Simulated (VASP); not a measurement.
Calculation: revPBE GGA, VASP's PBE PAW potentials (set 64) (plane waves; VASP).

Input for VASP

**KPOINTS**
```
k-points along high-symmetry lines
15
Line-mode
Reciprocal
  0.000000   0.000000   0.000000 ! GAMMA
  0.500000   0.000000   0.500000 ! X

  0.500000   0.000000   0.500000 ! X
  0.625000   0.250000   0.625000 ! U

  0.375000   0.375000   0.750000 ! K
  0.000000   0.000000   0.000000 ! GAMMA

  0.000000   0.000000   0.000000 ! GAMMA
  0.500000   0.500000   0.500000 ! L

  0.500000   0.500000   0.500000 ! L
  0.500000   0.250000   0.750000 ! W

  0.500000   0.250000   0.750000 ! W
  0.500000   0.000000   0.500000 ! X
```

### POSCAR
```
Mg2Si
1
    0.0000000000     3.2022305094     3.2022305094
    3.2022305094     0.0000000000     3.2022305094
    3.2022305094     3.2022305094     0.0000000000
Mg Si
2 1
Direct
  0.2500000000   0.2500000000   0.2500000000
  0.7500000000   0.7500000000   0.7500000000
  0.0000000000   0.0000000000   0.0000000000
```

**INCAR**
```
ALGO = Normal
EDIFF = 1E-7
ENCUT = 520
GGA = RE
ICHARG = 11
ISMEAR = 0
LASPH = .True.
LCHARG = .False.
LORBIT = 11
LREAL = .False.
LWAVE = .False.
NELM = 100
PREC = Accurate
SIGMA = 0.05
SYSTEM = Mg2Si
```

POTCAR, in this order: Mg Si (PBE.64 set). Program: vasp_std. Read from the step before: CHGCAR.

The resulting files:

**OSZICAR**
```
       N       E                     dE             d eps       ncg     rms          rms(c)
DAV:   1     0.612011286080E+01    0.61201E+01   -0.27543E+03  1440   0.713E+02
DAV:   2    -0.692895160301E+01   -0.13049E+02   -0.12551E+02  2016   0.615E+01
DAV:   3    -0.725303085303E+01   -0.32408E+00   -0.27916E+00  1952   0.983E+00
DAV:   4    -0.725559958129E+01   -0.25687E-02   -0.25686E-02  2272   0.813E-01
DAV:   5    -0.725561554649E+01   -0.15965E-04   -0.15965E-04  2040   0.411E-02
DAV:   6    -0.725561562709E+01   -0.80598E-07   -0.80635E-07  2240   0.268E-03
   1 F= -.72556156E+01 E0= -.72556133E+01  d E =-.461040E-05
```

OUTCAR:
```
 val. band max:        3.5088605644   @ k =   0.0000   0.0000   0.0000

 cond. band min:       3.7674797097   @ k =   0.5000   0.0000   0.5000



 k-point     1 :       0.0000    0.0000    0.0000
  band No.  band energies     occupation
      1      -5.4734      2.00000
      2       3.5089      1.99986
      3       3.5089      1.99986
      4       3.5089      1.99986
      5       5.3190      0.00000
      6       6.0653      0.00000
      7       6.0653      0.00000
      8       6.0653      0.00000

 k-point     2 :       0.0357    0.0000    0.0357
  band No.  band energies     occupation
      1      -5.4584      2.00000
      2       3.3871      2.00000
      3       3.4570      2.00000
      4       3.4570      2.00000
      5       5.4490      0.00000
      6       6.0147      0.00000
      7       6.1382      0.00000
      8       6.1382      0.00000

 k-point     3 :       0.0714    0.0000    0.0714
  band No.  band energies     occupation
      1      -5.4135      2.00000
      2       3.0935      2.00000
      3       3.3179      2.00000
      4       3.3179      2.00000
      5       5.7589      0.00000
      6       5.8752      0.00000
      7       6.3401      0.00000
      8       6.3401      0.00000

 k-point     4 :       0.1071    0.0000    0.1071
  band No.  band energies     occupation
      1      -5.3391      2.00000
      2       2.7253      2.00000
      3       3.1255      2.00000
      4       3.1255      2.00000
      5       5.6750      0.00000
      6       6.1126      0.00000
      7       6.6357      0.00000
      8       6.6357      0.00000

 k-point     5 :       0.1429    0.0000    0.1429
  band No.  band energies     occupation
      1      -5.2361      2.00000
      2       2.3300      2.00000
      3       2.9094      2.00000
      4       2.9094      2.00000
      5       5.4426      0.00000
      6       6.3171      0.00000
      7       6.9933      0.00000
      8       6.9933      0.00000
...
```

The density is held fixed in this step, so its total energy and stress have no physical meaning.

The compound is Mg2Si in the antifluorite structure. It was relaxed first.
